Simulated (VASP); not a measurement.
# BN (F-43m) in VASP: single point with HSE06

Aim: the single point of BN with HSE06.

All numbers are computed with VASP 6.6.1; they aren't measurements. Logs are shortened: lines on timing, memory, paths and dates and some standing lists are left out, and cuts for length are marked.

### Step 1. The crystal as given

It takes space group F-43m (No. 216, cubic). Conventional cell: a = 3.625 Å, b = 3.625 Å, c = 3.625 Å, α = 90.00°, β = 90.00°, γ = 90.00°. Around B (site symmetry -43m) lie 4 N at 1.57 Å. N (site symmetry -43m) has 4 B at 1.57 Å as nearest neighbours.

The cell was built by a generator and needn't be a form met in nature.

### Step 2. Single point, HSE06

Input file POSCAR:

```
BN
1.0
    3.6246673550      0.0000000000      0.0000000000
    0.0000000000      0.0000000000     -3.6246673550
    0.0000000000      3.6246673550      0.0000000000
B N
4 4
Direct
    0.0000000000      0.0000000000      0.0000000000
    0.0000000000      0.5000000000      0.5000000000
    0.5000000000      0.0000000000      0.5000000000
    0.5000000000      0.5000000000      0.0000000000
    0.2500000000      0.2500000000      0.7500000000
    0.2500000000      0.7500000000      0.2500000000
    0.7500000000      0.2500000000      0.2500000000
    0.7500000000      0.7500000000      0.7500000000
```

Input file INCAR.step1:

```
ALGO = Normal
EDIFF = 1E-5
ENCUT = 520
GGA = PE
ISIF = 2
ISMEAR = -1
LASPH = True
LCHARG = False
LREAL = False
LUSENCCL = False
LWAVE = True
NBANDS = 26
NELM = 100
PREC = Accurate
SIGMA = 0.01
```

Input file INCAR.step2:

```
ALGO = Normal
EDIFF = 1E-7
ENCUT = 520
GGA = PE
HFSCREEN = 0.2079
ISIF = 2
ISMEAR = -1
ISTART = 1
LASPH = True
LCHARG = False
LHFCALC = True
LREAL = False
LUSENCCL = False
LWAVE = False
NBANDS = 26
NELM = 100
PREC = Accurate
PRECFOCK = Fast
SIGMA = 0.01
```

Input file KPOINTS:

```
k-points
0
Gamma
  2 2 2
```

Potentials or basis: VASP PAW PBE potentials, release 64 (B, N).

Started as:

```console
$ cat potpaw_PBE.64/B/POTCAR potpaw_PBE.64/N/POTCAR > POTCAR
$ cp INCAR.step1 INCAR
$ mpirun -np 1 vasp_std > vasp.out
$ cp INCAR.step2 INCAR
$ mpirun -np 1 vasp_std > vasp.out
```

OUTCAR:

```text
EDIFF = 1E-7
   ENCUT = 520
   GGA = PE
   HFSCREEN = 0.2079
   ISIF = 2
   ISMEAR = -1
   ISTART = 1
   LASPH = True
   LHFCALC = True
   LREAL = False
   NELM = 100
   PREC = Accurate
   PRECFOCK = Fast

 ion  position               nearest neighbor table
   1  0.000  0.000  0.000-   5 1.57   6 1.57   7 1.57   8 1.57
   2  0.000  0.500  0.500-   5 1.57   6 1.57   7 1.57   8 1.57
   3  0.500  0.000  0.500-   5 1.57   6 1.57   7 1.57   8 1.57
   4  0.500  0.500  0.000-   5 1.57   6 1.57   7 1.57   8 1.57
   5  0.250  0.250  0.750-   1 1.57   2 1.57   3 1.57   4 1.57
   6  0.250  0.750  0.250-   1 1.57   2 1.57   3 1.57   4 1.57
   7  0.750  0.250  0.250-   1 1.57   2 1.57   3 1.57   4 1.57
   8  0.750  0.750  0.750-   1 1.57   2 1.57   3 1.57   4 1.57

  LATTYP: Found a simple cubic cell.
 ALAT       =     3.6246673550

  Lattice vectors:

 A1 = (   3.6246673550,   0.0000000000,   0.0000000000)
 A2 = (   0.0000000000,   0.0000000000,  -3.6246673550)
 A3 = (   0.0000000000,   3.6246673550,   0.0000000000)

Analysis of symmetry for initial positions (statically):
=====================================================================
 Subroutine PRICEL returns following result:

  LATTYP: Found a face centered cubic cell.
 ALAT       =     3.6246673550

  Lattice vectors:

 A1 = (   1.8123336775,   0.0000000000,   1.8123336775)
 A2 = (   1.8123336775,   1.8123336775,   0.0000000000)
 A3 = (   0.0000000000,   1.8123336775,   1.8123336775)

   4 primitive cells build up your supercell.

 Routine SETGRP: Setting up the symmetry group for a
 simple cubic supercell.

 Subroutine GETGRP returns: Found 24 space group operations
 (whereof 24 operations were pure point group operations)
 out of a pool of 48 trial point group operations.

The static configuration has the point symmetry T_d .

Analysis of symmetry for dynamics (positions and initial velocities):
=====================================================================
 Subroutine PRICEL returns following result:

  LATTYP: Found a face centered cubic cell.
 ALAT       =     3.6246673550

  Lattice vectors:

[... 98 lines left out ...]
   ISIF   =      2    stress and relaxation
   ISYM   =      3    0-nonsym 1-usesym 2-fastsym
   POTIM  = 0.5000    time-step for ionic-motion
   TEBEG  =    0.0;   TEEND  =   0.0 temperature during run
   PSTRESS=    0.0 pullay stress
   NELECT =      32.0000    total number of electrons
   NUPDOWN=      -1.0000    fix difference up-down
   EMIN   =  10.00;   EMAX   =-10.00  energy-range for DOS
   EFERMI =   0.00;   METHOD = LEGACY
   ISMEAR =    -1;   SIGMA  =   0.01  broadening in eV -4-tet -1-fermi 0-gaus
   EFERMI_NEDOS =   21; number of points for ismear=-14 and -15
   IALGO  =     38    algorithm
   IMIX   =      1    mixing-type and parameters
     AMIX     =   0.40;   BMIX     =  1.00
     AMIX_MAG =   1.60;   BMIX_MAG =  1.00
  volume/ion in A,a.u.               =       5.95        40.17
  Fermi-wavevector in a.u.,A,eV,Ry     =   1.433915  2.709706 27.975096  2.056112
  Thomas-Fermi vector in A             =   2.553381
   LORBIT       =      0    0 simple, 1 ext, 2 COOP (PROOUT), +10 PAW based schemes
   GGA     = PE    functional components
   LHFCALC =     T    Hartree Fock is set to
   PRECFOCK=fast      Normal, Fast or Accurate (Low or Medium for compatibility)
   ENCUT4O =  -1.0   cutoff for four orbital integrals eV
   NKREDX  =     1    reduce k-point grid by
   NKREDY  =     1    reduce k-point grid by
   NKREDZ  =     1    reduce k-point grid by
   AEXX    =    0.2500 exact exchange contribution
   HFSCREEN=    0.2079 screening length (either q_TF or 0.3 A-1)
   HFSCREENC=   0.2079 screening length for correlation (either q_TF or 0.3 A-1)
   ENCUTFOCK=  -1.0 apply spherical cutoff to Coloumb kernel
   IVDW    =     0    specifies the selected vdW correction
   LEPSILON=     F    determine dielectric tensor
   LRPA    =     F    only Hartree local field effects (RPA)
 non-spin polarized calculation
  energy-cutoff  :      520.00
  volume of cell :       47.62
 maximum number of plane-waves:      1328
 NGX is ok and might be reduce to    28
  NGX = 16; NGY = 16; NGZ = 16

 number of electron      31.9999995 magnetization

 Free energy of the ion-electron system (eV)
  ---------------------------------------------------
  ext. energy  EPLUGINS =         0.00000000
  ---------------------------------------------------
  free energy    TOTEN  =       -81.14401842 eV

  energy without entropy =      -81.14401842  energy(sigma->0) =      -81.14401842

 E-fermi :   6.7712     XC(G=0): -10.4517

 val. band max:        6.4330800041   @ k =   0.0000   0.0000   0.0000
 cond. band min:      12.2521500246   @ k =   0.0000   0.0000   0.0000
 fundamental gap:      5.8190700205
 Fermi energy:         6.7711781089

 k-point     1 :       0.0000    0.0000    0.0000
  band No.  band energies     occupation
      1     -15.5383      2.00000
      2      -9.5742      2.00000
      3      -9.5742      2.00000
      4      -9.5742      2.00000
      5      -3.2447      2.00000
      6      -3.2447      2.00000
[... 105 lines left out ...]
     25      18.9370      0.00000
     26      18.9370      0.00000

------------------------ aborting loop because EDIFF is reached ----------------------------------------

  FORCE on cell =-STRESS in cart. coord.  units (eV):
  Direction    XX          YY          ZZ          XY          YZ          ZX
  --------------------------------------------------------------------------------------
  -------------------------------------------------------------------------------------
  Total       -2.4643457     -2.4643457     -2.4643457     -0.0000000     -0.0000000     -0.0000000
  in kB      -82.9101583    -82.9101583    -82.9101583     -0.0000000     -0.0000000     -0.0000000
  external PRESSURE =     -82.9101583 kB  Pullay stress =       0.0000000 kB

 VOLUME and BASIS-vectors are now :
 -----------------------------------------------------------------------------
  energy-cutoff  :      520.00
  volume of cell :       47.62
      direct lattice vectors                 reciprocal lattice vectors
     3.624667355  0.000000000  0.000000000     0.275887386 -0.000000000  0.000000000
     0.000000000  0.000000000 -3.624667355     0.000000000  0.000000000 -0.275887386
     0.000000000  3.624667355  0.000000000    -0.000000000  0.275887386  0.000000000

 POSITION                                       TOTAL-FORCE (eV/Angst)
 -----------------------------------------------------------------------------------
      0.00000      0.00000      0.00000        -0.000000     -0.000000     -0.000000
      0.00000      1.81233     -1.81233        -0.000000      0.000000     -0.000000
      1.81233      1.81233      0.00000        -0.000000      0.000000      0.000000
      1.81233      0.00000     -1.81233        -0.000000      0.000000      0.000000
      0.90617      2.71850     -0.90617         0.000000      0.000000     -0.000000
      0.90617      0.90617     -2.71850         0.000000     -0.000000      0.000000
      2.71850      0.90617     -0.90617         0.000000     -0.000000     -0.000000
      2.71850      2.71850     -2.71850         0.000000      0.000000      0.000000
 -----------------------------------------------------------------------------------
    total drift:                               -0.000002      0.000002     -0.000002

  FREE ENERGIE OF THE ION-ELECTRON SYSTEM (eV)
  ---------------------------------------------------
  free  energy   TOTEN  =       -81.1440184176 eV

  energy  without entropy=      -81.1440184176  energy(sigma->0) =      -81.14401842
```

OUTCAR.step1:

```text
EDIFF = 1E-5
   ENCUT = 520
   GGA = PE
   ISIF = 2
[... 347 lines left out ...]
      0.90617      2.71850     -0.90617        -0.000000      0.000000     -0.000000
      0.90617      0.90617     -2.71850        -0.000000     -0.000000      0.000000
      2.71850      0.90617     -0.90617         0.000000      0.000000     -0.000000
      2.71850      2.71850     -2.71850         0.000000      0.000000     -0.000000
 -----------------------------------------------------------------------------------
    total drift:                                0.000000      0.000000     -0.000000

  FREE ENERGIE OF THE ION-ELECTRON SYSTEM (eV)
  ---------------------------------------------------
  free  energy   TOTEN  =       -69.4761037726 eV

  energy  without entropy=      -69.4761037726  energy(sigma->0) =      -69.47610377
```

OSZICAR.step1:

```text
N       E                     dE             d eps       ncg     rms          rms(c)
DAV:   1     0.106515724157E+03    0.10652E+03   -0.17194E+04   208   0.122E+03
DAV:   2    -0.671888896008E+02   -0.17370E+03   -0.16332E+03   276   0.280E+02
DAV:   3    -0.733821035289E+02   -0.61932E+01   -0.61663E+01   260   0.477E+01
DAV:   4    -0.734188502418E+02   -0.36747E-01   -0.36725E-01   256   0.388E+00
DAV:   5    -0.734192504081E+02   -0.40017E-03   -0.40012E-03   248   0.384E-01    0.135E+01
DAV:   6    -0.698033256150E+02    0.36159E+01   -0.85623E+00   248   0.170E+01    0.639E+00
DAV:   7    -0.695343460996E+02    0.26898E+00   -0.59803E-01   224   0.478E+00    0.391E+00
DAV:   8    -0.694782928863E+02    0.56053E-01   -0.14449E-01   248   0.239E+00    0.355E-01
DAV:   9    -0.694755541505E+02    0.27387E-02   -0.61166E-03   246   0.559E-01    0.187E-01
DAV:  10    -0.694761010897E+02   -0.54694E-03   -0.91240E-04   250   0.195E-01    0.428E-02
DAV:  11    -0.694761080300E+02   -0.69404E-05   -0.21384E-04   258   0.875E-02    0.228E-02
DAV:  12    -0.694761037726E+02    0.42574E-05   -0.26422E-05   236   0.344E-02
   1 F= -.69476104E+02 E0= -.69476104E+02  d E =-.589911E-13
```

Run time: 2.2 min. Hardware: 1 × NVIDIA H100 80GB with 1 thread of AMD EPYC 7R13 (Zen 3), shared host; peak memory 1.2 GiB.

Results:

| Quantity | Value |
| --- | --- |
| Free energy | -81.1440 eV |
| Pressure | -8.3 GPa |
| Band gap on the k mesh | 5.82 eV |

Caveat: the k mesh is coarse (spacing up to 0.87 Å⁻¹), so the values aren't converged, least of all with exact exchange; the PAW data sets were made with another functional, which shifts forces and pressure a little.
